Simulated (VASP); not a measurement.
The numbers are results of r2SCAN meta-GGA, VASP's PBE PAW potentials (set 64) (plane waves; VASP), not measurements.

A VASP calculation is set up with these files.

**KPOINTS**
```
Automatic mesh
0
Gamma
13 13 13
0 0 0
```

**POSCAR**
```
NbC
1
    0.0000000000     2.2350000000     2.2350000000
    2.2350000000     0.0000000000     2.2350000000
    2.2350000000     2.2350000000     0.0000000000
Nb C
1 1
Direct
  0.0000000000   0.0000000000   0.0000000000
  0.5000000000   0.5000000000   0.5000000000
```

INCAR:
```
SYSTEM  =  NbC
PREC  =  Accurate; ENCUT  =  520; LREAL  =  .False.
LASPH  =  .True.
EDIFF  =  1E-6; NELM  =  100; ALGO  =  Normal
LMAXMIX  =  4; LMIXTAU  =  .True.
ISMEAR  =  1; SIGMA  =  0.1
METAGGA  =  R2SCAN
IBRION  =  2; NSW  =  60; ISIF  =  3
EDIFFG  =  -0.01
LWAVE  =  .False.; LCHARG  =  .False.
```

POTCAR, in this order: Nb_sv C (PBE.64 set). Program: vasp_std.

Output of the run:

File OUTCAR:
```
 ion  position               nearest neighbor table
   1  0.000  0.000  0.000-   2 2.23   2 2.23   2 2.23   2 2.23   2 2.23   2 2.23
   2  0.500  0.500  0.500-   1 2.23   1 2.23   1 2.23   1 2.23   1 2.23   1 2.23
  LATTYP: Found a face centered cubic cell.
 ALAT       =     4.4700000000
 Subroutine PRICEL returns:
 Original cell was already a primitive cell.
 Subroutine GETGRP returns: Found 48 space group operations
The static configuration has the point symmetry O_h .
The dynamic configuration has the point symmetry O_h .
 Subroutine INISYM returns: Found 48 space group operations
 Subroutine IBZKPT returns following result:
 Found     84 irreducible k-points:

 Following reciprocal coordinates:
            Coordinates               Weight
  0.000000  0.000000  0.000000      1.000000
  0.076923  0.000000  0.000000      8.000000
  0.153846  0.000000  0.000000      8.000000
  0.230769  0.000000  0.000000      8.000000
  0.307692  0.000000  0.000000      8.000000
  0.384615  0.000000  0.000000      8.000000
  0.461538  0.000000  0.000000      8.000000
  0.076923  0.076923  0.000000      6.000000
  0.153846  0.076923  0.000000     24.000000
  0.230769  0.076923  0.000000     24.000000
  0.307692  0.076923  0.000000     24.000000
  0.384615  0.076923  0.000000     24.000000
  0.461538  0.076923  0.000000     24.000000
 -0.461538  0.076923  0.000000     24.000000
 -0.384615  0.076923  0.000000     24.000000
 -0.307692  0.076923  0.000000     24.000000
 -0.230769  0.076923  0.000000     24.000000
 -0.153846  0.076923  0.000000     24.000000
 -0.076923  0.076923  0.000000     12.000000
  0.153846  0.153846  0.000000      6.000000
  0.230769  0.153846  0.000000     24.000000
  0.307692  0.153846  0.000000     24.000000
  0.384615  0.153846  0.000000     24.000000
  0.461538  0.153846  0.000000     24.000000
...
```

### OSZICAR
```
       N       E                     dE             d eps       ncg     rms          rms(c)
DAV:   1     0.136452203942E+03    0.13645E+03   -0.94796E+03  2024   0.145E+03
DAV:   2    -0.356059782442E+02   -0.17206E+03   -0.16476E+03  2288   0.517E+02
DAV:   3    -0.454600724898E+02   -0.98541E+01   -0.92618E+01  3020   0.976E+01
DAV:   4    -0.460437085059E+02   -0.58364E+00   -0.57485E+00  3060   0.236E+01
DAV:   5    -0.460709471574E+02   -0.27239E-01   -0.27250E-01  3284   0.411E+00    0.144E+01
DAV:   6    -0.353556892201E+02    0.10715E+02   -0.15002E+01  3232   0.477E+01    0.320E+00
DAV:   7    -0.360072990605E+02   -0.65161E+00   -0.54900E-01  2636   0.102E+01    0.153E+00
DAV:   8    -0.359179137541E+02    0.89385E-01   -0.28417E-01  2536   0.665E+00    0.998E-01
DAV:   9    -0.360583234978E+02   -0.14041E+00   -0.18758E-01  2196   0.462E+00    0.304E-01
DAV:  10    -0.360744937723E+02   -0.16170E-01   -0.20821E-02  2452   0.153E+00    0.238E-01
DAV:  11    -0.360747586546E+02   -0.26488E-03   -0.11968E-03  3120   0.324E-01    0.205E-01
DAV:  12    -0.360728091344E+02    0.19495E-02   -0.24524E-03  2220   0.584E-01    0.439E-02
DAV:  13    -0.360746308025E+02   -0.18217E-02   -0.72562E-04  2124   0.298E-01    0.273E-02
DAV:  14    -0.360747490368E+02   -0.11823E-03   -0.65301E-05  2504   0.966E-02    0.185E-02
DAV:  15    -0.360748089524E+02   -0.59916E-04   -0.31005E-05  2256   0.614E-02    0.156E-02
DAV:  16    -0.360748027355E+02    0.62170E-05   -0.10921E-05  3204   0.360E-02    0.592E-03
DAV:  17    -0.360748062230E+02   -0.34876E-05   -0.19565E-06  1320   0.176E-02    0.212E-03
DAV:  18    -0.360748052278E+02    0.99520E-06   -0.45590E-07  1204   0.106E-02
   1 F= -.36074805E+02 E0= -.36074750E+02  d E =-.360748E+02
       N       E                     dE             d eps       ncg     rms          rms(c)
DAV:   1    -0.361241355959E+02   -0.49329E-01   -0.22200E+00  2140   0.245E+01    0.190E+00
DAV:   2    -0.360750347177E+02    0.49101E-01   -0.20541E-01  2608   0.672E+00    0.745E-01
DAV:   3    -0.360690207894E+02    0.60139E-02   -0.40392E-02  3432   0.235E+00    0.248E-01
DAV:   4    -0.360679713370E+02    0.10495E-02   -0.82485E-03  2548   0.840E-01    0.135E-01
DAV:   5    -0.360699907993E+02   -0.20195E-02   -0.40430E-03  3376   0.638E-01    0.137E-01
DAV:   6    -0.360703782069E+02   -0.38741E-03   -0.13650E-03  3696   0.355E-01    0.751E-02
DAV:   7    -0.360704776679E+02   -0.99461E-04   -0.71411E-04  3100   0.235E-01    0.256E-02
DAV:   8    -0.360704607234E+02    0.16944E-04   -0.92342E-05  2488   0.142E-01    0.165E-02
DAV:   9    -0.360704854510E+02   -0.24728E-04   -0.14270E-05  2300   0.507E-02    0.285E-03
DAV:  10    -0.360704835576E+02    0.18934E-05   -0.92086E-07  1336   0.122E-02    0.182E-03
DAV:  11    -0.360704846241E+02   -0.10665E-05   -0.22810E-07  1152   0.855E-03    0.215E-03
DAV:  12    -0.360704843074E+02    0.31678E-06   -0.11800E-07  1116   0.475E-03
   2 F= -.36070484E+02 E0= -.36070418E+02  d E =0.432092E-02
       N       E                     dE             d eps       ncg     rms          rms(c)
DAV:   1    -0.361018237034E+02   -0.31339E-01   -0.10473E+00  2124   0.168E+01    0.136E+00
DAV:   2    -0.360780270331E+02    0.23797E-01   -0.90675E-02  2488   0.455E+00    0.501E-01
DAV:   3    -0.360750890414E+02    0.29380E-02   -0.20143E-02  3420   0.167E+00    0.189E-01
DAV:   4    -0.360746784706E+02    0.41057E-03   -0.44845E-03  2584   0.614E-01    0.977E-02
DAV:   5    -0.360756905583E+02   -0.10121E-02   -0.19315E-03  3392   0.467E-01    0.981E-02
DAV:   6    -0.360759538616E+02   -0.26330E-03   -0.66758E-04  3656   0.255E-01    0.500E-02
DAV:   7    -0.360759529222E+02    0.93937E-06   -0.31766E-04  3156   0.158E-01    0.172E-02
DAV:   8    -0.360759684870E+02   -0.15565E-04   -0.35300E-05  2524   0.894E-02    0.107E-02
DAV:   9    -0.360759678876E+02    0.59941E-06   -0.66479E-06  2224   0.364E-02
   3 F= -.36075968E+02 E0= -.36075908E+02  d E =-.116266E-02
```

**OUTCAR**
```
------------------------ aborting loop because EDIFF is reached ----------------------------------------
  FORCE on cell =-STRESS in cart. coord.  units (eV):
  Direction    XX          YY          ZZ          XY          YZ          ZX
  --------------------------------------------------------------------------------------
  Total       -0.0011146     -0.0011146     -0.0011146      0.0000000      0.0000000      0.0000000
  in kB       -0.0793970     -0.0793970     -0.0793970      0.0000000      0.0000000      0.0000000
  external PRESSURE =      -0.0793970 kB  Pullay stress =       0.0000000 kB
  volume of cell :       22.49
      direct lattice vectors                 reciprocal lattice vectors
    -0.000000000  2.240459117  2.240459117    -0.223168544  0.223168544  0.223168544
     2.240459117  0.000000000  2.240459117     0.223168544 -0.223168544  0.223168544
     2.240459117  2.240459117  0.000000000     0.223168544  0.223168544 -0.223168544
 POSITION                                       TOTAL-FORCE (eV/Angst)
 -----------------------------------------------------------------------------------
      0.00000      0.00000      0.00000         0.000000     -0.000000     -0.000000
      2.24046      2.24046      2.24046        -0.000000      0.000000      0.000000
 -----------------------------------------------------------------------------------
    total drift:                                0.000000     -0.000000     -0.000000
  FREE ENERGIE OF THE ION-ELECTRON SYSTEM (eV)
  ---------------------------------------------------
  free  energy   TOTEN  =       -36.0759678876 eV

  energy  without entropy=      -36.0757893369  energy(sigma->0) =      -36.07590837

 reached required accuracy - stopping structural energy minimisation
```
(Selected blocks of OUTCAR.)

**CONTCAR**
```
NbC
   1.00000000000000
    -0.0000000000000000    2.2404591172124104    2.2404591172124104
     2.2404591172124104    0.0000000000000000    2.2404591172124104
     2.2404591172124104    2.2404591172124104    0.0000000000000000
  Nb              C
     1     1
Direct
     0.0000000000000000    0.0000000000000000    0.0000000000000000
     0.5000000000000000    0.5000000000000000    0.5000000000000000
```

The compound is NbC in the rock salt structure. This run relaxes it. Symmetry was kept, so distortions that lower it aren't found. The electron count is odd and the run is not spin-polarised, which forces a metal.
